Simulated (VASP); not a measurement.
Input for VASP

POSCAR:
```
Be2C
1
    0.0000000000     2.1699596718     2.1699627832
    2.1700415585     0.0000000000     2.1699779654
    2.1699921916     2.1699967745     0.0000000000
Be C
2 1
Direct
  0.2500000000   0.2500000000   0.2500000000
  0.7500000000   0.7500000000   0.7500000000
  0.0000000000   0.0000000000   0.0000000000
```

INCAR:
```
SYSTEM = Be2C
PREC = Accurate
ENCUT = 520
EDIFF = 1E-6
NELM = 100
ALGO = Normal
LREAL = .FALSE.
LASPH = .TRUE.
ISMEAR = 0
SIGMA = 0.05
GGA = PE
LWAVE = .FALSE.
LCHARG = .FALSE.
ISIF = 2
```

**KPOINTS**
```
Automatic mesh
0
Gamma
7 7 7
0 0 0
```

POTCAR, in this order: Be C (PBE.64 set). Program: vasp_std.

The resulting files:

File standard output:
```
 POSCAR found type information on POSCAR BeC
 POSCAR found :  2 types and       3 ions
 Reading from existing POTCAR
 Reading from existing POTCAR

 -----------------------------------------------------------------------------
|                                                                             |
|           W    W    AA    RRRRR   N    N  II  N    N   GGGG   !!!           |
|           W    W   A  A   R    R  NN   N  II  NN   N  G    G  !!!           |
|           W    W  A    A  R    R  N N  N  II  N N  N  G       !!!           |
|           W WW W  AAAAAA  RRRRR   N  N N  II  N  N N  G  GGG   !            |
|           WW  WW  A    A  R   R   N   NN  II  N   NN  G    G                |
|           W    W  A    A  R    R  N    N  II  N    N   GGGG   !!!           |
|                                                                             |
|     Inconsistent Bravais lattice types found for crystalline and            |
|     reciprocal lattice:                                                     |
|                                                                             |
|        Crystalline: body-centered orthorhombic                              |
|        Reciprocal : base-centered monoclinic                                |
|                    (instead of face-centered orthorhombic)                  |
|                                                                             |
|     In most cases this is due to inaccuracies in the specification of       |
|     the crytalline lattice vectors.                                         |
|                                                                             |
|     Suggested SOLUTIONS:                                                    |
|      ) Refine the lattice parameters of your structure,                     |
|      ) and/or try changing SYMPREC.                                         |
|                                                                             |
 -----------------------------------------------------------------------------

 LDA part: xc-table for (Slater+PW92), standard interpolation

 -----------------------------------------------------------------------------
|                                                                             |
|     EEEEEEE  RRRRRR   RRRRRR   OOOOOOO  RRRRRR      ###     ###     ###     |
|     E        R     R  R     R  O     O  R     R     ###     ###     ###     |
|     E        R     R  R     R  O     O  R     R     ###     ###     ###     |
|     EEEEE    RRRRRR   RRRRRR   O     O  RRRRRR       #       #       #      |
|     E        R   R    R   R    O     O  R   R                               |
|     E        R    R   R    R   O     O  R    R      ###     ###     ###     |
|     EEEEEEE  R     R  R     R  OOOOOOO  R     R     ###     ###     ###     |
|                                                                             |
|     IBZKPT: not all point group operations associated with the symmetry     |
|     operators of the crystalline lattice are members of the point group     |
|     of the reciprocal lattice.                                              |
|                                                                             |
|       ---->  I REFUSE TO CONTINUE WITH THIS SICK JOB ... BYE!!! <----       |
|                                                                             |
 -----------------------------------------------------------------------------
```

Problem. From input and log, find the fault in this run and mend it.

Solution. The cause: the lattice vectors carry noise near SYMPREC. VASP stops with an error: IBZKPT: not all point group operations associated with the symmetry operators of the crystalline lattice are members of the point group of the reciprocal lattice. ----> I REFUSE TO CONTINUE WITH THIS SICK JOB ... BYE!!! <---- To mend it, correct POSCAR.
### POSCAR
```
Be2C
1
    0.0000000000     2.1700000000     2.1700000000
    2.1700000000     0.0000000000     2.1700000000
    2.1700000000     2.1700000000     0.0000000000
Be C
2 1
Direct
  0.2500000000   0.2500000000   0.2500000000
  0.7500000000   0.7500000000   0.7500000000
  0.0000000000   0.0000000000   0.0000000000
```
The mended run (PBE GGA, plane waves, VASP's PBE PAW potentials (set 64)) converges, and its OSZICAR ends with
```
   1 F= -.17453662E+02 E0= -.17453662E+02  d E =-.303463E-18
```

The compound is Be2C in the antifluorite structure. The cell was not relaxed at this level.
